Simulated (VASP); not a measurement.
OSZICAR of a VASP run on TeRh (a trial cell in the CsCl structure, space group Pm-3m):

### OSZICAR
```
       N       E                     dE             d eps       ncg     rms          rms(c)
DAV:   1     0.113384610182E+03    0.11338E+03   -0.10274E+04   632   0.115E+03
DAV:   2    -0.866227186739E+01   -0.12205E+03   -0.11966E+03   644   0.306E+02
DAV:   3    -0.115862228682E+02   -0.29240E+01   -0.28936E+01   662   0.491E+01
DAV:   4    -0.116157099751E+02   -0.29487E-01   -0.29371E-01   662   0.518E+00
DAV:   5    -0.116162131674E+02   -0.50319E-03   -0.50319E-03   668   0.629E-01    0.156E+01
DAV:   6    -0.115192325674E+02    0.96981E-01   -0.15402E-01   620   0.401E+00    0.917E+00
DAV:   7    -0.115036824861E+02    0.15550E-01   -0.13131E-01   572   0.235E+00    0.159E+00
DAV:   8    -0.114903441886E+02    0.13338E-01   -0.59059E-02   578   0.265E+00    0.138E+00
DAV:   9    -0.114903727623E+02   -0.28574E-04   -0.14095E-03   638   0.282E-01    0.104E+00
DAV:  10    -0.114897185753E+02    0.65419E-03   -0.19782E-03   590   0.471E-01    0.480E-01
DAV:  11    -0.114896825887E+02    0.35987E-04   -0.53768E-05   638   0.576E-02    0.285E-01
DAV:  12    -0.114896735062E+02    0.90824E-05   -0.95976E-06   650   0.298E-02    0.167E-01
DAV:  13    -0.114896704438E+02    0.30625E-05   -0.20172E-06   442   0.120E-02    0.841E-02
DAV:  14    -0.114896688542E+02    0.15895E-05   -0.11945E-06   382   0.753E-03    0.408E-02
DAV:  15    -0.114896683299E+02    0.52437E-06   -0.57164E-07   286   0.614E-03
   1 F= -.11489668E+02 E0= -.11487849E+02  d E =-.363784E-02
```

Q: Which electronic solver shows in the log?

A: It is blocked Davidson (ALGO = Normal, or the opening steps of other solvers). The INCAR had ALGO = Normal.

Q: Can the final energy be trusted as converged?

A: Self-consistency was reached. It stopped with EDIFF = 1E-6, NELM = 100 (PBE GGA, plane waves, VASP's PBE PAW potentials (set 64)). The cell is charged, with a uniform compensating background.

The structure was generated: TeRh was put into the CsCl type (Pm-3m), which need not be its known phase. The cell was not relaxed at this level. The run is one of a series of settings (NELECT = 20.9 against the base run), some of them coarse on purpose. The electron count is fractional (20.9 per cell) and the run is not spin-polarised, so some band must be partly filled, which forces a metal.
